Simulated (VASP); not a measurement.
**YP (distorted rocksalt), r²SCAN single-point calculation: VASP's output and the unnamed code's**

POSCAR

```
Y  P
 1.0000000000000000
     0.0106000000000000    2.6957000000000000    2.7747000000000002
     2.9357000000000002   -0.0727000000000000    2.8578999999999999
     2.9144000000000001    2.7576999999999998   -0.0514000000000000
 Y   P
   1   1
Cartesian
  0.2175454700000000  2.6470882000000002  2.7485985200000003
  2.8073526300000000  3.0382480599999999  2.8362828100000002
```

VASP ran with the recommended PBE PAW datasets (16 valence electrons in the cell).

From OUTCAR

```
k-points           NKPTS =    112   k-points in BZ     NKDIM =    112   number of bands    NBANDS=     15

   NELECT =      16.0000    total number of electrons

   dimension x,y,z NGX =    30 NGY =   30 NGZ =   30
   dimension x,y,z NGXF=    60 NGYF=   60 NGZF=   60

  energy-cutoff  :      520.00
  volume of cell :       45.83
      direct lattice vectors                 reciprocal lattice vectors
     0.010600000  2.695700000  2.774700000    -0.171895681  0.185042130  0.181282309
     2.935700000 -0.072700000  2.857900000     0.169994082 -0.176470181  0.170796386
     2.914400000  2.757700000 -0.051400000     0.172512513  0.177086901 -0.172704001

 k-points in reciprocal lattice and weights: KPOINTS created by Atomic Simulation Env
   0.00000000  0.00000000  0.00000000       0.005
   0.16666667  0.00000000  0.00000000       0.009
   0.33333333 -0.00000000 -0.00000000       0.009
   0.50000000  0.00000000  0.00000000       0.005
  -0.00000000  0.16666667  0.00000000       0.009
   0.16666667  0.16666667 -0.00000000       0.009
   0.33333333  0.16666667 -0.00000000       0.009
   0.50000000  0.16666667 -0.00000000       0.009
   ...

 E-fermi :   4.3402

 k-point     1 :       0.0000    0.0000    0.0000
  band No.  band energies     occupation
      1     -39.0768      2.00000
      2     -18.4721      2.00000
      3     -18.3956      2.00000
      4     -18.3567      2.00000
      5      -6.4342      2.00000
      6       3.3022      2.00000
      7       3.5983      2.00000
      8       3.7494      2.00000
      9       6.1360      0.00000
     10       6.7056      0.00000
     11       7.7900      0.00000
     12       8.1866      0.00000
     13       8.2981      0.00000
     14       9.5793      0.00000
     15      12.3728      0.00000

 k-point     2 :       0.1667    0.0000    0.0000
  band No.  band energies     occupation
      1     -39.0717      2.00000
      2     -18.5085      2.00000
      3     -18.4228      2.00000
      4     -18.3791      2.00000
      5      -6.1077      2.00000
      6       2.4738      2.00000
      7       3.0238      2.00000
      8       3.2393      2.00000
      9       6.5227      0.00000
     10       6.7151      0.00000
     11       7.3820      0.00000
     12       9.2355      0.00000
     13       9.5475      0.00000
     14      11.1781      0.00000
     15      13.3352      0.00000

 k-point     3 :       0.3333   -0.0000   -0.0000
  band No.  band energies     occupation
      1     -39.0612      2.00000
      2     -18.6269      2.00000
      3     -18.4507      2.00000
      4     -18.4001      2.00000
      5      -5.3537      2.00000
      6       0.9399      2.00000
      7       2.2860      2.00000
      8       2.3540      2.00000
      9       7.4043      0.00000
     10       7.7345      0.00000
     11       7.8280      0.00000
     12      11.2186      0.00000
     13      11.4659      0.00000
     14      11.9476      0.00000
     15      14.1262      0.00000

 k-point     4 :       0.5000    0.0000    0.0000
  band No.  band energies     occupation
      1     -39.0560      2.00000
      2     -18.6914      2.00000
      3     -18.4593      2.00000
      4     -18.4083      2.00000
      5      -4.8882      2.00000
      6       0.1652      2.00000
      7       1.9797      2.00000
      8       2.0204      2.00000
      9       8.2183      0.00000
     10       8.6691      0.00000
     11       8.8505      0.00000
     12       9.8502      0.00000
     13      11.7653      0.00000
     14      12.4420      0.00000
     15      13.6107      0.00000

 k-point     5 :      -0.0000    0.1667    0.0000
  band No.  band energies     occupation
      1     -39.0728      2.00000
      2     -18.5116      2.00000
      3     -18.4200      2.00000
      4     -18.3699      2.00000
      5      -6.1228      2.00000
      6       2.2737      2.00000
      7       3.1363      2.00000
      8       3.6521      2.00000
      9       6.3543      0.00000
     10       6.6949      0.00000
     11       7.2813      0.00000
     12       9.3089      0.00000
     13       9.7803      0.00000
     14      10.9020      0.00000
     15      13.1018      0.00000

 k-point     6 :       0.1667    0.1667   -0.0000
  band No.  band energies     occupation
      1     -39.0705      2.00000
      2     -18.5026      2.00000
      3     -18.4247      2.00000
      4     -18.4076      2.00000
      5      -6.0474      2.00000
      6       2.1343      2.00000
      7       3.2035      2.00000
      8       3.5587      2.00000
      9       6.2925      0.00000
     10       6.6969      0.00000
     11       7.2690      0.00000
     12       8.9732      0.00000
     13       9.8442      0.00000
     14      11.8881      0.00000
     15      13.6493      0.00000

 ...

  Total        1.1964070      6.8225567     -0.3225943      1.5531176      0.1133190      0.0426932
  in kB       41.8279339    238.5253898    -11.2783148     54.2989960      3.9617784      1.4926097
  external PRESSURE =      89.6916697 kB  Pullay stress =       0.0000000 kB

 POSITION                                       TOTAL-FORCE (eV/Angst)
 -----------------------------------------------------------------------------------
      0.21755      2.64709      2.74860        -1.008018      3.614748      0.064383
      2.80735      3.03825      2.83628         1.008018     -3.614748     -0.064383
 -----------------------------------------------------------------------------------
    total drift:                               -0.000093      0.000453      0.000132

  FREE ENERGIE OF THE ION-ELECTRON SYSTEM (eV)
  ---------------------------------------------------
  free  energy   TOTEN  =       -32.1652136701 eV

  energy  without entropy=      -32.1652136701  energy(sigma->0) =      -32.16521367
```

Datasets and cutoffs are each program's own. VASP's cell holds 16 valence electrons and the unnamed code's 16. The unnamed code's stress includes a Pulay correction; VASP's doesn't.

What does the unnamed code give for the same cell and level of theory?

gap between bands v and c on the k mesh 1.24 eV; least direct gap on the k mesh 1.81 eV; pressure 9.1 GPa; largest force 3.75 eV/Å.

The unnamed code printed

```
SCF 1 converged in 6 iterations: F = -4621.792969 eV  dr2 = 3.18e-8
  greatest PAW one-centre occupation: 0.996 electrons in one spin orbital (limit 2), on the Y atom at site 0 (counted from 0), in its partial waves of l = 0
SCF converged after 6 iterations
Free energy (F): -4621.792969 eV
Harris-Foulkes:  -4621.792969 eV  (|F-HF|=2.23e-9)
Internal energy: -4621.792969 eV  (E = F + TS)
E sigma→0 (E₀):  -4621.792969 eV
Fermi energy:    9.497177 eV
--- Per-component energies (eV) ---
  E_band       = -107.750486
  E_kinetic    = 379.343315
  E_local      = -658.307205  (includes V_loc(G=0)·N_el)
  E_nonlocal   = 83.963331
  E_hartree    = 210.290525
  E_xc         = -229.150571
  E_vxc        = -290.601228  (∫ρ·V_xc dr)
  E_paw        = -3417.783651  (= ΣΔE_a)
  E_vpaw       = -57.696963  (= ΣTr[D̂ρ^β])
  E_aug_tail   = 0.000004  (compensation charges beyond the density's cutoff)
  E_vtau       = 14.967915  (kinetic-family band-sum trace: ∫τ·v_τ [+ j·A + Jᵃ·Aᵃ] dr)
  E_ewald      = -989.903921
  E_core_change = -0.244796  (= ΣΔE_core)
  E_smearing   = -0.000000  (= −TS)
  E_closure    = 0.000000  (closes the sum)
  Σ components = -4621.792969   (vs F -4621.792969, Δ=0.00e0)
--- Forces (eV/Å), atoms counted from 1 ---
  atom   1  Y     -1.00878320     3.61409831     0.06485604
  atom   2  P      1.00875546    -3.61406465    -0.06484904
  max |Σ_I F_I| component: 3.37e-5 eV/Å
--- Stress (GPa, compression-positive) ---
        4.263573       5.421720       0.152633
        5.421721      23.949726       0.390316
        0.152632       0.390316      -1.062971
  P = ⅓ Tr σ = 9.0501 GPa (90.501 kbar)
--- Band table (eV; the first three rows and the last of 112) ---
  k-point 0: bands = ["-34.1403", "-13.5353", "-13.4601", "-13.4211", "-1.4852", "8.2485", "8.5465", "8.6948", "11.0729", "11.6451", "12.7331", "13.1289"]
  k-point 1: bands = ["-34.1358", "-13.5922", "-13.4784", "-13.4354", "-1.1460", "7.2441", "8.2101", "8.8690", "10.8065", "11.4101", "12.2132", "14.2307"]
  k-point 2: bands = ["-34.1267", "-13.7282", "-13.4968", "-13.4547", "-0.3649", "5.7761", "7.6905", "8.2519", "11.2518", "12.2395", "12.9198", "15.3571"]
  k-point 111: bands = ["-34.1186", "-13.8053", "-13.5062", "-13.4825", "0.1780", "5.0642", "7.2125", "7.7912", "12.2760", "12.9985", "13.6788", "14.4669"]
```

The r2SCAN single point behind this (2 atoms in its input) took 3.7 min of wall time on one MPI rank of Intel Xeon Platinum 8488C. The command was `mpirun -np 1 vasp_std`. The host was shared with other jobs, which can slow a run.
